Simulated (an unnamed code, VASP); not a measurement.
# Te2Mo in two plane-wave programs, part 3 of 3

Wanted: the spread between two codes on one cell, functional and k mesh. The cell is taken from a series of runs on this material, whose earlier steps may have relaxed, scaled, displaced or heated it; both programs get it as it stands.

VASP 6.6.1 and the unnamed code.

So far: Starting point; the unnamed code: zone-centre phonons, PBEsol, pair 1; VASP: zone-centre phonons, PBEsol, pair 1; Comparison.

### Step 5. VASP: zone-centre phonons, PBEsol, pair 2

Level of this step: PBEsol, no spin polarisation; plane waves and PAW (Mo_sv, Te) (VASP).

Second derivatives magnify differences that forces hide, and they need a tight electronic threshold.

INCAR reads:

```
SYSTEM = Te2Mo
PREC = Accurate
ENCUT = 500
EDIFF = 1E-08
NELM = 120
ISMEAR = 0
SIGMA = 0.01
LREAL = .FALSE.
ALGO = Normal
GGA = PS
NBANDS = 19
LASPH = .TRUE.
LORBIT = 11
LWAVE = .FALSE.
LCHARG = .FALSE.
ISIF = 2
IBRION = 8
GGA_COMPAT = .FALSE.
EFERMI = MIDGAP
NELMDL = -8
KPAR = 2
```

POSCAR reads:

```
Te2Mo
1.0
    3.6306151309      0.0000000000      0.0000000000
   -1.8153075654      3.0232739756      0.0000000000
    0.0000000000      0.0000000000     31.0000000000
Mo Te
1 2
Direct
    0.3311479477      0.6622958954      0.3225806452
    0.6677593595      0.3355187190      0.3798897398
    0.6677593595      0.3355187190      0.2652715506
```

KPOINTS reads:

```
Automatic mesh
0
Gamma
9 9 1
0 0 0
```

Potentials, in the order of the species: Mo_sv and Te (PBE family, release 64).

Run with:

```console
mpirun -np 2 vasp_std
```

Numbers of over 12 decimals in the logs are rounded to 6 here.

What it wrote:

```text
[banner, memory and clock lines left out]
running    2 mpi-ranks, on    1 nodes
[...]
[... a notice as in an earlier step ...]

 LDA part: xc-table for (Slater+PW92), standard interpolation
 POSCAR, INCAR and KPOINTS ok, starting setup
[...]
entering main loop
       N       E                     dE             d eps       ncg     rms          rms(c)
DAV:   1     0.126693887813E+03    0.12669E+03   -0.11877E+04  1350   0.958E+02
DAV:   2    -0.939293505942E+01   -0.13609E+03   -0.13328E+03  1354   0.188E+02
DAV:   3    -0.201297508891E+02   -0.10737E+02   -0.10660E+02  1350   0.464E+01
DAV:   4    -0.203434402940E+02   -0.21369E+00   -0.21303E+00  1379   0.677E+00
[...]
DAV:  29    -0.195717869916E+02   -0.17799E-07    0.30051E-09   667   0.385E-05    0.593E-05
DAV:  30    -0.195717870056E+02   -0.14036E-07    0.29949E-09   646   0.316E-05    0.140E-05
DAV:  31    -0.195717870077E+02   -0.20837E-08    0.30654E-09   610   0.144E-05
   1 F= -.19571787E+02 E0= -.19571787E+02  d E =0.000000E+00
[...]
RMM:  11    -0.373052046558E-01    0.16229E-07   -0.30427E-09  1698   0.332E-05    0.774E-06
RMM:  12    -0.373051917166E-01    0.12939E-07    0.26711E-09  1715   0.220E-05    0.312E-06
RMM:  13    -0.373051899500E-01    0.17666E-08   -0.16056E-08  1534   0.188E-05    0.125E-06
 first order change of Fermi-energy   0.19551E-01
 force on displaced ion       2 direction 2 :  -0.000  -6.853  -0.406
 Linear response progress:
  Degree of freedom:   6/  6
       N       E                     dE             d eps       ncg     rms          rms(c)
RMM:   1    -0.894250670477E-01   -0.89425E-01    0.20689E-02  2324   0.108E+00
RMM:   2    -0.849068177020E-01    0.45182E-02   -0.58601E-03  1639   0.340E-01    0.183E-01
RMM:   3    -0.847943430438E-01    0.11247E-03   -0.10118E-03  1512   0.170E-01    0.173E-01
RMM:   4    -0.847318297525E-01    0.62513E-04   -0.14602E-04  1485   0.714E-02    0.118E-01
[...]
RMM:  19    -0.847624544773E-01   -0.89297E-08   -0.12229E-07  1749   0.360E-05    0.462E-05
RMM:  20    -0.847624798161E-01   -0.25339E-07   -0.43639E-08  1816   0.404E-05    0.144E-05
RMM:  21    -0.847624808007E-01   -0.98458E-09   -0.43895E-08  1760   0.255E-05    0.531E-06
 first order change of Fermi-energy   0.13063E+01
 force on displaced ion       2 direction 3 :  -0.000  -0.405 -12.563
 Linear response finished
```

Parts of OUTCAR (step 5):

```text
  Total       -2.0487365     -0.5340988      0.1016165     -0.0000000      0.0000000      0.0000000
  in kB       -9.6466665     -2.5148541      0.4784707     -0.0000000      0.0000000      0.0000000
  external PRESSURE =      -3.8943500 kB  Pullay stress =       0.0000000 kB

 POSITION                                       TOTAL-FORCE (eV/Angst)
 -----------------------------------------------------------------------------------
      0.00000      2.00230     10.00000        -0.000000     -0.001583      0.000000
      1.81531      1.01437     11.77658         0.000000      0.000791      0.031000
      1.81531      1.01437      8.22342         0.000000      0.000791     -0.031000
 -----------------------------------------------------------------------------------
    total drift:                                0.000000     -0.000499      0.000004

[... 2 further parts left out ...]
```

### Step 6. The unnamed code: zone-centre phonons, PBEsol, pair 2

The same cell, functional and mesh now go to the unnamed code, which takes its cutoff from its data sets.

The cell is taken from a series of runs on this material, whose earlier steps may have relaxed, scaled, displaced or heated it; both programs get it as it stands.

input.yaml reads:

```yaml
crystal:
  lattice:
    - [3.6306151309, 0.0, 0.0]
    - [-1.8153075654, 3.0232739756, 0.0]
    - [0.0, 0.0, 31.0]
  atoms:
    - { symbol: Mo, position: [0.3311479477, 0.6622958954, 0.3225806452] }
    - { symbol: Te, position: [0.6677593595, 0.335518719, 0.3798897398] }
    - { symbol: Te, position: [0.6677593595, 0.335518719, 0.2652715506] }
  periodic: [true, true, false]
kpoints:
  mp_grid: { grid: [9, 9, 1] }
hamiltonian:
  xc: pbesol
  pseudopotentials: { kind: paw, paw: { folder: soft_1 }, xc_functional: pbe }
scf:
  occupations: { method: fixed }
output:
  eigenvalues: true
phonons:
  method: dfpt
```

Run with:

```console
dft run input.yaml --threads 4 --pin off --max-ram 16384MiB --backend cpu --events-out ev --progress --plain --runs-dir out
```

What it wrote:

```text
[...]
Crystal: 3 atoms, lattice volume = 340.267 Å³
Basis set: ecut = 420 eV, 6575 PW (Γ), exchange–correlation on 60×60×432 points (8 copies of the dense FFT grid, shifted against one another)
Bands: 28, of which v1, the nominal top of the filled ones, is band 23 counted from 1 (22 counted from 0)
Symmetry: 4 space group operations
[...]
k-point 24: bands = [... 19 lower, -7.7362, -7.3114, -6.1560, -5.3298, -3.5496, -3.5232, -2.7754, -1.4513, ... 1 higher]
  ° read free of the cell's end (the report's vacuum.weakly_bound_levels)
[...]
ASR residual: 2.028e-4 → 0.000e0 eV/Å²; symmetrization residual: 5.872e-5 eV/Å²
[...]
ASR residual per site (eV/Å²): 2.03e-4 4.67e-5 4.00e-5
  Γ frequencies (cm⁻¹): 0.00 0.00 0.00 116.67 117.34 172.64 232.54 237.38 291.88
[...]
[key lines of the parts left out:]
SCF converged after 11 iterations
Free energy (F): -18701.442625 eV
Fermi energy:    -5.006946 eV
```

Wall time 80 s (4 threads of Arm Neoverse V1, shared host); peak memory 1.3 GiB.

### Step 7. Differences

What differs besides the data sets and the points named for the pairs above, as far as they apply: the data sets hold 46 valence electrons in the unnamed code (on its PAW soft_1 files) and 26 in VASP. Total energies have different zeros and are not compared.

Both answers:

| quantity | unnamed code | VASP | difference |
| --- | --- | --- | --- |
| optical mode 1 (cm⁻¹) | 116.7 | 116.8 | -0.09 % |
| optical mode 2 (cm⁻¹) | 117.3 | 117.4 | -0.05 % |
| optical mode 3 (cm⁻¹) | 172.6 | 173.4 | -0.41 % |
| optical mode 4 (cm⁻¹) | 232.5 | 232.6 | -0.02 % |
| optical mode 5 (cm⁻¹) | 237.4 | 237.5 | -0.03 % |
| optical mode 6 (cm⁻¹) | 291.9 | 292.7 | -0.29 % |

Modes are paired by rising frequency, not by their patterns, so a pair may set unlike modes beside each other; they are those without the splitting of longitudinal modes. Where the cell holds vacuum, a pressure given here is an average over it and none of the material.

### Step 8. VASP: zone-centre phonons, PBEsol, pair 3

Second derivatives magnify differences that forces hide, and they need a tight electronic threshold.

INCAR is that of step 5.

POSCAR reads:

```
Te2Mo
1.0
    3.4909760873      0.0000000000      0.0000000000
   -1.7454880436      3.1442049348      0.0000000000
    0.0000000000      0.0000000000     31.0000000000
Mo Te
1 2
Direct
    0.3352921442      0.6705842886      0.3225806452
    0.6656872611      0.3313745224      0.3798921805
    0.6656872611      0.3313745224      0.2652691099
```

KPOINTS is that of step 5.

Run with:

```console
mpirun -np 2 vasp_std
```

What it wrote:

```text
[... set-up lines as in an earlier step ...]
 entering main loop
       N       E                     dE             d eps       ncg     rms          rms(c)
DAV:   1     0.128642441162E+03    0.12864E+03   -0.11766E+04  1350   0.954E+02
DAV:   2    -0.900325878291E+01   -0.13765E+03   -0.13493E+03  1345   0.188E+02
DAV:   3    -0.201111429497E+02   -0.11108E+02   -0.11033E+02  1350   0.469E+01
DAV:   4    -0.203419547563E+02   -0.23081E+00   -0.23029E+00  1326   0.703E+00
[...]
DAV:  29    -0.195705867061E+02   -0.20298E-07    0.30549E-09   661   0.397E-05    0.598E-05
DAV:  30    -0.195705867202E+02   -0.14118E-07    0.30511E-09   638   0.321E-05    0.141E-05
DAV:  31    -0.195705867226E+02   -0.24556E-08    0.31138E-09   598   0.154E-05
   1 F= -.19570587E+02 E0= -.19570587E+02  d E =0.000000E+00
 Linear response reoptimize wavefunctions to high precision
DAV:   1    -0.195705867241E+02   -0.14438E-08    0.31183E-09   618   0.947E-06
DAV:   2    -0.195705867241E+02    0.54570E-11    0.31378E-09   625   0.362E-06
[...]
RMM:  11    -0.383950679516E-01    0.17402E-07   -0.13463E-08  1714   0.525E-05    0.732E-06
RMM:  12    -0.383950512914E-01    0.16660E-07   -0.40732E-08  1743   0.422E-05    0.399E-06
RMM:  13    -0.383950500202E-01    0.12712E-08   -0.36009E-09  1614   0.373E-05    0.212E-06
 first order change of Fermi-energy  -0.22078E-01
 force on displaced ion       2 direction 2 :  -0.000  -6.670   0.395
 Linear response progress:
  Degree of freedom:   6/  6
       N       E                     dE             d eps       ncg     rms          rms(c)
RMM:   1    -0.893969629445E-01   -0.89397E-01    0.21006E-02  2323   0.108E+00
RMM:   2    -0.849070510798E-01    0.44899E-02   -0.58922E-03  1639   0.342E-01    0.184E-01
RMM:   3    -0.847970331229E-01    0.11002E-03   -0.10203E-03  1511   0.170E-01    0.174E-01
RMM:   4    -0.847346386257E-01    0.62394E-04   -0.14641E-04  1478   0.718E-02    0.118E-01
[...]
RMM:  23    -0.847655984809E-01   -0.17219E-08   -0.10185E-07  1499   0.579E-05    0.352E-06
RMM:  24    -0.847655981883E-01    0.29259E-09   -0.14214E-07  1435   0.562E-05    0.256E-06
RMM:  25    -0.847655989356E-01   -0.74725E-09   -0.59728E-08  1362   0.558E-05    0.158E-06
 first order change of Fermi-energy   0.13064E+01
 force on displaced ion       2 direction 3 :   0.000   0.398 -12.562
 Linear response finished
```

Parts of OUTCAR (step 8):

```text
  Total       -0.4378164     -2.1398606      0.1014747     -0.0000000      0.0000000      0.0000000
  in kB       -2.0614993    -10.0757332      0.4778031     -0.0000000      0.0000000      0.0000000
  external PRESSURE =      -3.8864764 kB  Pullay stress =       0.0000000 kB

 POSITION                                       TOTAL-FORCE (eV/Angst)
 -----------------------------------------------------------------------------------
     -0.00000      2.10845     10.00000         0.000000      0.001637      0.000000
      1.74549      1.04191     11.77666        -0.000000     -0.000818      0.030894
      1.74549      1.04191      8.22334        -0.000000     -0.000818     -0.030894
 -----------------------------------------------------------------------------------
    total drift:                                0.000001     -0.000056      0.000005

[... 1 part as in an earlier step ...]

[... 1 further part left out ...]
```

### Step 9. The unnamed code: zone-centre phonons, PBEsol, pair 3

The same cell, functional and mesh now go to the unnamed code, which takes its cutoff from its data sets.

The cell is taken from a series of runs on this material, whose earlier steps may have relaxed, scaled, displaced or heated it; both programs get it as it stands.

input.yaml, the sections that differ from step 6:

```yaml
crystal:
  lattice:
    - [3.4909760873, 0.0, 0.0]
    - [-1.7454880436, 3.1442049348, 0.0]
    - [0.0, 0.0, 31.0]
  atoms:
    - { symbol: Mo, position: [0.3352921442, 0.6705842886, 0.3225806452] }
    - { symbol: Te, position: [0.6656872611, 0.3313745224, 0.3798921805] }
    - { symbol: Te, position: [0.6656872611, 0.3313745224, 0.2652691099] }
  periodic: [true, true, false]
# kpoints, hamiltonian, scf, output, phonons: as in step 6
```

Run with:

```console
dft run input.yaml --threads 4 --pin off --max-ram 16384MiB --backend cpu --events-out ev --progress --plain --runs-dir out
```

What it wrote:

```text
[...]
Crystal: 3 atoms, lattice volume = 340.267 Å³
Basis set: ecut = 420 eV, 6565 PW (Γ), exchange–correlation on 60×60×432 points (8 copies of the dense FFT grid, shifted against one another)
Bands: 28, of which v1, the nominal top of the filled ones, is band 23 counted from 1 (22 counted from 0)
Symmetry: 4 space group operations
[...]
k-point 24: bands = [... 19 lower, -7.7788, -7.1193, -6.0493, -5.5298, -3.5987, -3.1548, -2.9083, -1.3137, ... 1 higher]
  ° read free of the cell's end (the report's vacuum.weakly_bound_levels)
[...]
ASR residual: 1.622e-4 → 0.000e0 eV/Å²; symmetrization residual: 5.826e-5 eV/Å²
[...]
ASR residual per site (eV/Å²): 1.62e-4 1.18e-4 1.19e-4
  Γ frequencies (cm⁻¹): 0.00 0.00 0.00 116.40 117.57 172.62 232.88 237.05 291.83
[...]
[key lines of the parts left out:]
SCF converged after 11 iterations
Free energy (F): -18701.441418 eV
Fermi energy:    -5.006643 eV
```

Run time: 78 s. Hardware: 4 threads of Arm Neoverse V1, shared host; peak memory 1.3 GiB.

### Step 10. Comparison

What differs besides the data sets and the points named for the pairs above, as far as they apply: the data sets hold 46 valence electrons in the unnamed code (on its PAW soft_1 files) and 26 in VASP. Total energies have different zeros and are not compared.

Both answers:

| quantity | unnamed code | VASP | difference |
| --- | --- | --- | --- |
| optical mode 1 (cm⁻¹) | 116.4 | 116.5 | -0.09 % |
| optical mode 2 (cm⁻¹) | 117.6 | 117.6 | -0.04 % |
| optical mode 3 (cm⁻¹) | 172.6 | 173.4 | -0.42 % |
| optical mode 4 (cm⁻¹) | 232.9 | 232.9 | -0.03 % |
| optical mode 5 (cm⁻¹) | 237.1 | 237.1 | -0.02 % |
| optical mode 6 (cm⁻¹) | 291.8 | 292.7 | -0.29 % |

Modes are paired by rising frequency, not by their patterns, so a pair may set unlike modes beside each other; they are those without the splitting of longitudinal modes. Where the cell holds vacuum, a pressure given here is an average over it and none of the material.

### Step 11. Summary of results

```json
{
 "r.m.s. difference of the optical zone-centre modes, each program's sorted by frequency (zone-centre phonons, PBEsol, pair 1)": "0.48 cm⁻¹",
 "r.m.s. difference of the optical zone-centre modes, each program's sorted by frequency (zone-centre phonons, PBEsol, pair 2)": "0.46 cm⁻¹",
 "r.m.s. difference of the optical zone-centre modes, each program's sorted by frequency (zone-centre phonons, PBEsol, pair 3)": "0.46 cm⁻¹"
}
```

**Reading.** The r.m.s. difference of the optical zone-centre modes, each program's sorted by frequency is 0.48 cm⁻¹ (zone-centre phonons, PBEsol, pair 1). The data sets hold unlike numbers of valence electrons (46 in the unnamed code and 26 in VASP), so part of the differences may come from the potentials. Such differences can come from data sets, numerical settings and the points named under the comparisons, not from the functional's error against experiment.

[Lines on the potential files, build, host, timing and source positions are cut from VASP's logs without a mark.]

[Logs are printed without paths, hosts, clocks, repeated set-up lines and the standing remarks that a program may print on its own settings, such as how far it seeks lower states.]

[Hosts, paths, dates, database ids (printed as entryN), source tags and the programs' standing remarks are cut or masked in the printed files.]

[VASP runs that did not converge can be left out without a line of their own.]
